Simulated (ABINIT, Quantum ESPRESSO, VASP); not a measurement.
# Code comparison for C (P-1, 2 atoms in the cell)

Self-consistent single point, at a second geometry (atoms moved at random). First geometry:

```
C
1.0
    2.12732    -1.22828     0.00000
    2.12732     1.22828     0.00000
   -1.37907     0.00000     3.50284
C
2
Direct
  0.83336   0.83336   0.00009
  0.16664   0.16664   0.99991
```

Second geometry:
```
C
1.0
    2.12732    -1.22828     0.00000
    2.12732     1.22828     0.00000
   -1.37907     0.00000     3.50284
C
2
Direct
  0.83099   0.82593   0.99862
  0.16901   0.17407   0.00138
```

Shared settings, as Quantum ESPRESSO writes them: occupations = smearing; smearing = gauss; degauss = 0.0036749 Ry; K_POINTS = automatic 16 16 9 0 0 0. Potentials and cutoffs stand in the table.

| code | model | ΔF from the first geometry (meV/atom) | pressure (GPa) | largest force (eV/Å) | gap on the mesh (eV) | cutoff |
|---|---|---|---|---|---|---|
| ABINIT | PBEsol, norm-conserving pseudopotentials (PseudoDojo nc-sr-04 PBEsol standard) | 22.1 | 2.45 | 2.176 | 0.269 | 41 Ha |
| Quantum ESPRESSO | PBEsol, SSSP 1.1.2 efficiency (PBE) pseudopotentials | 22.0 | 1.94 | 2.161 | 0.267 | 45 Ry |
| VASP | PBEsol, VASP's PBE PAW potentials (set 64) | 22.1 | 0.01 | 2.171 | 0.269 | 400 eV |

The crystal is graphite in (nearly) rhombohedral ABC stacking, a semimetal. The gaps in the table are artefacts of the k-mesh, which misses the points where the bands cross; they compare the codes on equal k-points and are not band gaps of the material.

The spread over the programs that give each value: ΔF from the first geometry within 0.1 meV/atom; pressure within 2.44 GPa; largest force within 0.015 eV/Å; gap on the mesh within 0.002 eV.

In the pressure, VASP (by 1.93) lies more than 1 GPa from the median of the plane-wave programs.

VASP's run is marked for a possible Pulay error in its stress at this cutoff; no cutoff test was made.

The starting cell comes from a database of computed structures (which also holds hypothetical and non-ambient phases and stackings), without a prior relaxation at this level. For this run, on top of that: atoms moved at random.

Left out of this page: unnamed code, GPAW, CP2K, FLEUR and SIESTA (not drawn, or without a comparable value).
